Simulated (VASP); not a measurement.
```xyz
5
Lattice="-2.1014 2.1014 4.9032 2.1014 -2.1014 4.9032 2.1014 2.1014 -4.9032" Properties=species:S:1:pos:R:3 pbc="T T T"
Gd     0.0000     0.0000     0.0065
Si     0.0000     0.0000     5.7350
Si     2.1014     0.0000     2.3039
Si     0.0000     2.1014     2.3039
Ir     0.0000     0.0000     3.3945
```

These are PBEsol GGA, VASP's PBE PAW potentials (set 64) (plane waves; VASP) values and carry that method's errors. Numerical set-up: 300 eV cut-off, 7×7×7 Γ-centred mesh, Fermi-Dirac smearing of 0.10 eV, potentials Gd Si Ir.

At this cut-off the stress carries a Pulay error, which pulls relaxed volumes low. Energy and stress use the plane-wave basis of the starting cell. The run has a spin-polarised start.

Task: The ions, cell shape and volume are relaxed. Give the cell that the relaxation ends in.

Result: 
```xyz
5
Lattice="-2.0828 2.0828 4.8741 2.0828 -2.0828 4.8741 2.0828 2.0828 -4.8741" Properties=species:S:1:pos:R:3 pbc="T T T"
Gd     0.0000     0.0000     0.0117
Si     0.0000     0.0000     5.7010
Si     2.0828     0.0000     2.2843
Si     0.0000     2.0828     2.2843
Ir     0.0000     0.0000     3.3808
```
Space group I4mm (107), at a tolerance of 0.03 Å. The cell ends with 6.86 μB, on the sites 6.74 -0.01 -0.01 -0.01 -0.03 μB.

Task: How do energy and volume change from the first to the last step?

Result: The energy (σ→0) changes by -4.4 meV/atom and the volume by -2.3 %, in 12 ionic steps.

The structure comes from a computed database's GdSi3Ir entry (I4mm); how it stands against other phases isn't given here. This run relaxes it. Symmetry was kept, so distortions that lower it aren't found. The k-mesh is coarse (spacing up to 0.30 per Å, 2π included), so the numbers may not be converged in it. The run is one of a series of settings (EDIFFG = -0.01, IBRION = 2, ISIF = 3, NSW = 50 against the base run), some of them coarse on purpose.
